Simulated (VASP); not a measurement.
# Tellurium: what each functional gives for the gap, part 2 of 3

Aim: the gap of Tellurium on one structure at many levels of theory. The starting structure is a measured crystal structure from the Crystallography Open Database. Cell and atoms stay as given. Meshes and data sets differ where the inputs say so.

VASP 6.6.1.

Results so far: LDA 0.101 eV; PBE 0.146 eV; r2SCAN 0.309 eV.

The database entry behind the starting cell differs from later determinations by our own check (inner coordinate of an old entry), so it need not match the best structure at ambient conditions.

### 5. Bands with TB-mBJ

Level of this step: TB-mBJ; plane waves and PAW (Te) (VASP).

TB-mBJ is a local potential fitted to gaps: it costs far less than a hybrid but gives no energy. Its energies, forces and stress mean nothing.

INCAR

```
SYSTEM = Te
PREC = Accurate
ENCUT = 350
EDIFF = 1E-06
NELM = 150
ISMEAR = 0
SIGMA = 0.03
LREAL = .FALSE.
ALGO = Normal
METAGGA = MBJ
LASPH = .TRUE.
NBANDS = 22
LORBIT = 11
LWAVE = .FALSE.
LCHARG = .FALSE.
KPAR = 4
```

POSCAR

```
Te
1.0
    4.4540000000      0.0000000000      0.0000000000
   -2.2270000000      3.8572771485      0.0000000000
    0.0000000000      0.0000000000      5.9240000000
Te
3
Direct
    0.7310000000      0.7310000000      0.0000000000
    0.0000000000      0.2690000000      0.6666666667
    0.2690000000      0.0000000000      0.3333333333
```

KPOINTS

```
Automatic mesh
0
Gamma
6 6 4
0 0 0
```

KPOINTS_OPT

```
Line mode
10
Line-mode
Reciprocal
  0.00000000   0.00000000   0.00000000 GAMMA
  0.50000000   0.00000000   0.00000000 M

  0.50000000   0.00000000   0.00000000 M
  0.33333333   0.33333333   0.00000000 K

  0.33333333   0.33333333   0.00000000 K
  0.00000000   0.00000000   0.00000000 GAMMA

  0.00000000   0.00000000   0.00000000 GAMMA
  0.00000000   0.00000000   0.50000000 A

  0.00000000   0.00000000   0.50000000 A
  0.50000000   0.00000000   0.50000000 L

  0.50000000   0.00000000   0.50000000 L
  0.33333333   0.33333333   0.50000000 H

  0.33333333   0.33333333   0.50000000 H
  0.00000000   0.00000000   0.50000000 A

  0.50000000   0.00000000   0.50000000 L
  0.50000000   0.00000000   0.00000000 M

  0.33333333   0.33333333   0.00000000 K
  0.33333333   0.33333333   0.50000000 H
```

PAW data sets: Te (PBE family, release 64).

Started as:

```sh
> mpirun -np 4 vasp_std
```

Output:

```text
[banner, memory and clock lines left out]
running    4 mpi-ranks, on    1 nodes
[...]
[... a notice as in an earlier step ...]

 LDA part: xc-table for (None), standard interpolation
 POSCAR, INCAR and KPOINTS ok, starting setup
[...]
entering main loop
       N       E                     dE             d eps       ncg     rms          rms(c)
DAV:   1     0.103337304184E+04    0.10334E+04   -0.49058E+03  1056   0.475E+02
DAV:   2     0.974679568990E+03   -0.58693E+02   -0.55690E+02  1356   0.972E+01
DAV:   3     0.971315523378E+03   -0.33640E+01   -0.33367E+01  1312   0.232E+01
DAV:   4     0.971271155620E+03   -0.44368E-01   -0.44362E-01  1222   0.315E+00
[...]
DAV:  24     0.973305859910E+03   -0.10449E-05   -0.23063E-11   618   0.228E-05    0.312E-05
DAV:  25     0.973305858815E+03   -0.10952E-05   -0.11721E-11   606   0.131E-05    0.235E-05
DAV:  26     0.973305857846E+03   -0.96951E-06   -0.17930E-11   600   0.139E-05
   1 F= 0.97330586E+03 E0= 0.97330586E+03  d E =-.115762E-20
 Start KPOINTS_OPT (optional k-point list driver)
k-point batch [1-24\90]
       N       E                     dE             ncg
DAV:   1     0.156776727151E+04   -0.65326E+04     1056
DAV:   2     0.124974293778E+03   -0.14428E+04     1400
DAV:   3     0.444744233464E+02   -0.80500E+02     1308
DAV:   4     0.432397879401E+02   -0.12346E+01     1306
DAV:   5     0.432085156712E+02   -0.31272E-01     1368
DAV:   6     0.432073295074E+02   -0.11862E-02     1408
DAV:   7     0.432072965515E+02   -0.32956E-04     1352
DAV:   8     0.432072952255E+02   -0.13260E-05     1042
DAV:   9     0.432072951625E+02   -0.62983E-07      906
[...]
k-point batch [73-90\90]
       N       E                     dE             ncg
DAV:   1     0.288036655878E+04   -0.67099E+04      792
DAV:   2     0.178041820112E+04   -0.10999E+04     1082
DAV:   3     0.172268548129E+04   -0.57733E+02      998
DAV:   4     0.172179024589E+04   -0.89524E+00      966
DAV:   5     0.172176713470E+04   -0.23111E-01     1052
DAV:   6     0.172176630378E+04   -0.83091E-03      984
DAV:   7     0.172176626990E+04   -0.33887E-04     1040
DAV:   8     0.172176626853E+04   -0.13636E-05      790
DAV:   9     0.172176626847E+04   -0.65121E-07      708
```

It took 72 s on 4 MPI ranks of AMD EPYC 7R43, shared host; peak memory 0.67 GiB; 4.8 min of CPU time.

Parts of OUTCAR (step 5):

```text
  Total       59.6537112     59.6537112     61.6308037      0.0000000     -0.0000000     -0.0000000
  in kB      939.0785976    939.0785977    970.2023157      0.0000000     -0.0000000     -0.0000000
  external PRESSURE =     949.4531703 kB  Pullay stress =       0.0000000 kB

 POSITION                                       TOTAL-FORCE (eV/Angst)
 -----------------------------------------------------------------------------------
      1.62794      2.81967      0.00000        -0.478150     -0.828180      0.000000
     -0.59906      1.03761      3.94933        -0.478150      0.828180      0.000000
      1.19813      0.00000      1.97467         0.956299      0.000000     -0.000000
 -----------------------------------------------------------------------------------
    total drift:                                0.000002      0.000004      0.000000

  FREE ENERGIE OF THE ION-ELECTRON SYSTEM (eV)
  ---------------------------------------------------
  free  energy   TOTEN  =       973.3058578457 eV

  energy  without entropy=      973.3058578457  energy(sigma->0) =      973.30585785

[... 2 parts as in an earlier step ...]

[... 1 further part left out ...]
[key lines of the parts left out:]
E-fermi :   5.9847
```

TB-mBJ gives a least gap of 0.374 eV, and a least direct gap of 0.399 eV. The least gap is +0.274 eV from that of LDA.

### 6. Bands with LDA + spin-orbit coupling

Spin-orbit coupling is switched on in this step.

INCAR

```
SYSTEM = Te
PREC = Accurate
ENCUT = 350
EDIFF = 1E-06
NELM = 100
ISMEAR = 0
SIGMA = 0.03
LREAL = .FALSE.
ALGO = Normal
GGA = CA
LNONCOLLINEAR = .TRUE.
MAGMOM = 0 0 0 0 0 0 0 0 0
NBANDS = 30
GGA_COMPAT = .FALSE.
LASPH = .TRUE.
LSORBIT = .TRUE.
LORBIT = 11
LWAVE = .FALSE.
LCHARG = .FALSE.
KPAR = 4
```

POSCAR is that of step 5.

KPOINTS is that of step 5.

KPOINTS_OPT is that of step 5.

The projector-augmented-wave data sets are Te (LDA family, release 64).

Started as:

```sh
> mpirun -np 4 vasp_ncl
```

Output:

```text
[... set-up lines as in an earlier step ...]
 entering main loop
       N       E                     dE             d eps       ncg     rms          rms(c)
DAV:   1     0.636318333707E+02    0.63632E+02   -0.50791E+03  2040   0.700E+02
DAV:   2    -0.647906015612E+01   -0.70111E+02   -0.67251E+02  2700   0.132E+02
DAV:   3    -0.116428389607E+02   -0.51638E+01   -0.51187E+01  2534   0.384E+01
DAV:   4    -0.117547423082E+02   -0.11190E+00   -0.11186E+00  2538   0.669E+00
[...]
DAV:   9    -0.117096529292E+02    0.39702E-03   -0.68058E-04  2210   0.159E-01    0.102E-01
DAV:  10    -0.117096591377E+02   -0.62085E-05   -0.17694E-04  2422   0.712E-02    0.413E-02
DAV:  11    -0.117096596371E+02   -0.49939E-06   -0.60105E-06  2310   0.146E-02
   1 F= -.11709660E+02 E0= -.11709540E+02  d E =-.238701E-03  mag=    -0.0000    -0.0000    -0.0000
 Start KPOINTS_OPT (optional k-point list driver)
k-point batch [1-34\90]
       N       E                     dE             ncg
DAV:   1     0.270334559253E+04   -0.51159E+04     2040
DAV:   2     0.283813641492E+03   -0.24195E+04     2702
DAV:   3     0.104197819015E+03   -0.17962E+03     2542
DAV:   4     0.100333276466E+03   -0.38645E+01     2478
DAV:   5     0.100242086397E+03   -0.91190E-01     2454
DAV:   6     0.100236997352E+03   -0.50890E-02     2670
DAV:   7     0.100236960498E+03   -0.36854E-04     2464
DAV:   8     0.100236959541E+03   -0.95690E-06     1570
[...]
k-point batch [69-90\90]
       N       E                     dE             ncg
DAV:   1     0.617576131654E+04   -0.71525E+04     1320
DAV:   2     0.464759717391E+04   -0.15282E+04     1770
DAV:   3     0.453633711230E+04   -0.11126E+03     1592
DAV:   4     0.453389680819E+04   -0.24403E+01     1556
DAV:   5     0.453382503159E+04   -0.71777E-01     1524
DAV:   6     0.453382121614E+04   -0.38154E-02     1682
DAV:   7     0.453382117620E+04   -0.39946E-04     1522
DAV:   8     0.453382117448E+04   -0.17126E-05     1076
DAV:   9     0.453382117437E+04   -0.11536E-06      900
```

Run time: 1.7 min. Hardware: 4 MPI ranks; peak memory 1.2 GiB; 6.9 min of CPU time.

Parts of OUTCAR (step 6):

```text
  Total       -1.0651023     -1.0651023     -0.7701251      0.0000000      0.0000000     -0.0000000
  in kB      -16.7670169    -16.7670169    -12.1234369      0.0000000      0.0000000     -0.0000000
  external PRESSURE =     -15.2191569 kB  Pullay stress =       0.0000000 kB

 POSITION                                       TOTAL-FORCE (eV/Angst)
 -----------------------------------------------------------------------------------
      1.62794      2.81967      0.00000        -0.055618     -0.096333     -0.000000
     -0.59906      1.03761      3.94933        -0.055618      0.096333     -0.000000
      1.19813      0.00000      1.97467         0.111236      0.000000      0.000000
 -----------------------------------------------------------------------------------
    total drift:                               -0.000000     -0.000000      0.000000

  FREE ENERGIE OF THE ION-ELECTRON SYSTEM (eV)
  ---------------------------------------------------
  free  energy   TOTEN  =       -11.7096596371 eV

  energy  without entropy=      -11.7094209360  energy(sigma->0) =      -11.70954029

 magnetization (x)
# of ion       s       p       d       tot
------------------------------------------
    1        0.000   0.000   0.000   0.000
    2        0.000   0.000   0.000   0.000
    3       -0.000  -0.000  -0.000  -0.000
--------------------------------------------------
tot         -0.000   0.000   0.000   0.000

 magnetization (y)
# of ion       s       p       d       tot
------------------------------------------
    1        0.000   0.000   0.000   0.000
    2       -0.000  -0.000  -0.000  -0.000
    3        0.000   0.000   0.000   0.000
--------------------------------------------------
tot         -0.000   0.000   0.000   0.000

 magnetization (z)
# of ion       s       p       d       tot
------------------------------------------
    1        0.000   0.000   0.000   0.000
    2       -0.000   0.000   0.000  -0.000
    3        0.000  -0.000   0.000  -0.000
--------------------------------------------------
tot          0.000  -0.000   0.000  -0.000

[... 1 part as in an earlier step ...]

[... 2 further parts left out ...]
[key lines of the parts left out:]
E-fermi :   5.9734
```

LDA + spin-orbit coupling gives no gap.

### 7. Bands with r2SCAN + spin-orbit coupling

INCAR: that of step 6 with these lines changed.

```diff
@@ -9,3 +9,4 @@
 ALGO = Normal
-GGA = CA
+METAGGA = R2SCAN
+LASPH = .TRUE.
 LNONCOLLINEAR = .TRUE.
@@ -14,3 +15,2 @@
 GGA_COMPAT = .FALSE.
-LASPH = .TRUE.
 LSORBIT = .TRUE.
```

POSCAR is that of step 6.

KPOINTS is that of step 6.

KPOINTS_OPT is that of step 6.

The projector-augmented-wave data sets are Te (PBE family, release 64).

Started as:

```sh
> mpirun -np 4 vasp_ncl
```

Output:

```text
[... set-up lines as in an earlier step ...]
 entering main loop
       N       E                     dE             d eps       ncg     rms          rms(c)
DAV:   1    -0.397288768802E+01   -0.39729E+01   -0.52540E+03  2040   0.722E+02
DAV:   2    -0.746146844223E+02   -0.70642E+02   -0.67726E+02  2668   0.136E+02
DAV:   3    -0.795277431518E+02   -0.49131E+01   -0.48700E+01  2496   0.379E+01
DAV:   4    -0.796123993607E+02   -0.84656E-01   -0.84620E-01  2462   0.599E+00
[...]
DAV:  12    -0.765406737680E+02   -0.31274E-05   -0.27531E-06  2382   0.126E-02    0.116E-02
DAV:  13    -0.765406749102E+02   -0.11422E-05   -0.33634E-06  2172   0.140E-02    0.911E-03
DAV:  14    -0.765406751470E+02   -0.23682E-06   -0.13090E-07  1200   0.244E-03
   1 F= -.76540675E+02 E0= -.76540674E+02  d E =-.282021E-05  mag=    -0.0000    -0.0000    -0.0000
 Start KPOINTS_OPT (optional k-point list driver)
k-point batch [1-34\90]
       N       E                     dE             ncg
DAV:   1     0.264959170254E+04   -0.51697E+04     2040
DAV:   2     0.152521967374E+03   -0.24971E+04     2694
DAV:   3    -0.201288071900E+02   -0.17265E+03     2506
DAV:   4    -0.233842942287E+02   -0.32555E+01     2466
DAV:   5    -0.234553375165E+02   -0.71043E-01     2450
DAV:   6    -0.234590395242E+02   -0.37020E-02     2658
DAV:   7    -0.234590738129E+02   -0.34289E-04     2444
DAV:   8    -0.234590751286E+02   -0.13157E-05     1618
DAV:   9    -0.234590752328E+02   -0.10429E-06     1484
[...]
k-point batch [69-90\90]
       N       E                     dE             ncg
DAV:   1     0.613775241098E+04   -0.71905E+04     1320
DAV:   2     0.456260075017E+04   -0.15752E+04     1766
DAV:   3     0.445532841700E+04   -0.10727E+03     1594
DAV:   4     0.445329392096E+04   -0.20345E+01     1544
DAV:   5     0.445323788238E+04   -0.56039E-01     1524
DAV:   6     0.445323521196E+04   -0.26704E-02     1670
DAV:   7     0.445323519495E+04   -0.17010E-04     1490
DAV:   8     0.445323519456E+04   -0.39242E-06     1048
```

The job ended after 9.6 min (4 MPI ranks; peak memory 1.4 GiB).

Parts of OUTCAR (step 7):

```text
  Total        0.6905436      0.6905436      0.8697962      0.0000000      0.0000000      0.0000000
  in kB       10.8706522     10.8706522     13.6924754      0.0000000      0.0000000      0.0000000
  external PRESSURE =      11.8112599 kB  Pullay stress =       0.0000000 kB

 POSITION                                       TOTAL-FORCE (eV/Angst)
 -----------------------------------------------------------------------------------
      1.62794      2.81967      0.00000         0.016735      0.028986     -0.000000
     -0.59906      1.03761      3.94933         0.016735     -0.028986      0.000000
      1.19813      0.00000      1.97467        -0.033470      0.000000     -0.000000
 -----------------------------------------------------------------------------------
    total drift:                                0.000000      0.000000      0.000000

  FREE ENERGIE OF THE ION-ELECTRON SYSTEM (eV)
  ---------------------------------------------------
  free  energy   TOTEN  =       -76.5406751470 eV

  energy  without entropy=      -76.5406723268  energy(sigma->0) =      -76.54067374

 magnetization (x)
# of ion       s       p       d       tot
------------------------------------------
    1        0.000   0.000   0.000   0.000
    2        0.000   0.000   0.000   0.000
    3       -0.000  -0.000  -0.000  -0.000
--------------------------------------------------
tot          0.000  -0.000  -0.000   0.000

 magnetization (y)
# of ion       s       p       d       tot
------------------------------------------
    1        0.000   0.000   0.000   0.000
    2       -0.000  -0.000  -0.000  -0.000
    3        0.000   0.000   0.000   0.000
--------------------------------------------------
tot          0.000  -0.000   0.000  -0.000

 magnetization (z)
# of ion       s       p       d       tot
------------------------------------------
    1        0.000   0.000  -0.000  -0.000
    2        0.000  -0.000   0.000  -0.000
    3       -0.000   0.000   0.000  -0.000
--------------------------------------------------
tot         -0.000  -0.000  -0.000  -0.000

[... 2 parts as in an earlier step ...]

[... 1 further part left out ...]
[key lines of the parts left out:]
E-fermi :   6.0964
```

r2SCAN + spin-orbit coupling gives a direct gap of 0.131 eV. Read at the sampled points alone, a gap this small can hide bands that cross between them, as inverted bands do. The least gap is -0.178 eV from that of r2SCAN.

### 8. Bands with TB-mBJ + spin-orbit coupling

INCAR: that of step 7 with these lines changed.

```diff
@@ -4,3 +4,3 @@
 EDIFF = 1E-06
-NELM = 100
+NELM = 150
 ISMEAR = 0
@@ -9,3 +9,3 @@
 ALGO = Normal
-METAGGA = R2SCAN
+METAGGA = MBJ
 LASPH = .TRUE.
```

POSCAR is that of step 7.

KPOINTS is that of step 7.

KPOINTS_OPT is that of step 7.

Started as:

```sh
> mpirun -np 4 vasp_ncl
```

Output:

```text
[... set-up lines as in an earlier step ...]
 entering main loop
       N       E                     dE             d eps       ncg     rms          rms(c)
DAV:   1     0.104142795141E+04    0.10414E+04   -0.50874E+03  2040   0.702E+02
DAV:   2     0.975634994484E+03   -0.65793E+02   -0.63028E+02  2626   0.130E+02
DAV:   3     0.971045964496E+03   -0.45890E+01   -0.45464E+01  2564   0.356E+01
DAV:   4     0.970969110823E+03   -0.76854E-01   -0.76813E-01  2414   0.542E+00
[...]
DAV:  24     0.972947065896E+03   -0.16194E-05   -0.59819E-11  1056   0.557E-05    0.581E-05
DAV:  25     0.972947064763E+03   -0.11328E-05   -0.33430E-11  1044   0.393E-05    0.302E-05
DAV:  26     0.972947065203E+03    0.44068E-06   -0.70315E-12  1056   0.238E-05
   1 F= 0.97294707E+03 E0= 0.97294707E+03  d E =-.854626E-08  mag=     0.0000    -0.0000     0.0000
 Start KPOINTS_OPT (optional k-point list driver)
k-point batch [1-34\90]
       N       E                     dE             ncg
DAV:   1     0.273399411029E+04   -0.50853E+04     2040
DAV:   2     0.308758752939E+03   -0.24252E+04     2694
DAV:   3     0.138513285667E+03   -0.17025E+03     2534
DAV:   4     0.135355110974E+03   -0.31582E+01     2408
DAV:   5     0.135283658062E+03   -0.71453E-01     2490
DAV:   6     0.135280378566E+03   -0.32795E-02     2530
DAV:   7     0.135280300242E+03   -0.78324E-04     2522
DAV:   8     0.135280296312E+03   -0.39296E-05     1664
DAV:   9     0.135280296100E+03   -0.21246E-06     1500
[...]
k-point batch [69-90\90]
       N       E                     dE             ncg
DAV:   1     0.619831431521E+04   -0.71300E+04     1320
DAV:   2     0.466756257152E+04   -0.15308E+04     1752
DAV:   3     0.456184727208E+04   -0.10572E+03     1614
DAV:   4     0.455988372362E+04   -0.19635E+01     1510
DAV:   5     0.455982926173E+04   -0.54462E-01     1528
DAV:   6     0.455982694104E+04   -0.23207E-02     1580
DAV:   7     0.455982685616E+04   -0.84881E-04     1528
DAV:   8     0.455982685173E+04   -0.44257E-05     1180
DAV:   9     0.455982685153E+04   -0.20481E-06      908
```

Run time: 3.4 min. Hardware: 4 MPI ranks; peak memory 1.4 GiB; 14 min of CPU time.

OUTCAR, selected parts (step 8):

```text
  Total       59.9000605     59.9000605     61.9996277      0.0000000      0.0000000      0.0000000
  in kB      942.9566698    942.9566699    976.0084036      0.0000000      0.0000000      0.0000000
  external PRESSURE =     953.9739144 kB  Pullay stress =       0.0000000 kB

 POSITION                                       TOTAL-FORCE (eV/Angst)
 -----------------------------------------------------------------------------------
      1.62794      2.81967      0.00000        -0.483957     -0.838238      0.000000
     -0.59906      1.03761      3.94933        -0.483957      0.838238      0.000000
      1.19813      0.00000      1.97467         0.967914      0.000000     -0.000000
 -----------------------------------------------------------------------------------
    total drift:                                0.000000      0.000000      0.000000

  FREE ENERGIE OF THE ION-ELECTRON SYSTEM (eV)
  ---------------------------------------------------
  free  energy   TOTEN  =       972.9470652033 eV

  energy  without entropy=      972.9470652119  energy(sigma->0) =      972.94706521

 magnetization (x)
# of ion       s       p       d       tot
------------------------------------------
    1       -0.000  -0.000   0.000  -0.000
    2       -0.000  -0.000   0.000  -0.000
    3        0.000   0.000  -0.000   0.000
--------------------------------------------------
tot          0.000   0.000   0.000   0.000

 magnetization (y)
# of ion       s       p       d       tot
------------------------------------------
    1       -0.000  -0.000   0.000  -0.000
    2        0.000   0.000  -0.000   0.000
    3       -0.000   0.000  -0.000  -0.000
--------------------------------------------------
tot          0.000  -0.000  -0.000  -0.000

 magnetization (z)
# of ion       s       p       d       tot
------------------------------------------
    1        0.000   0.000   0.000   0.000
    2        0.000   0.000   0.000   0.000
    3        0.000   0.000  -0.000   0.000
--------------------------------------------------
tot          0.000   0.000  -0.000   0.000

[... 2 parts as in an earlier step ...]

[... 1 further part left out ...]
[key lines of the parts left out:]
E-fermi :   6.0930
```

TB-mBJ + spin-orbit coupling gives a direct gap of 0.195 eV. The least gap is -0.179 eV from that of TB-mBJ.

(Part 2 of 3 ends here.)

[Lines on the potential files, build, host, timing and source positions are cut from VASP's logs without a mark.]

[Logs are printed without paths, hosts, clocks, repeated set-up lines and the standing remarks that a program may print on its own settings, such as how far it seeks lower states.]

[Hosts, paths, dates, database ids (printed as entryN), source tags and the programs' standing remarks are cut or masked in the printed files.]
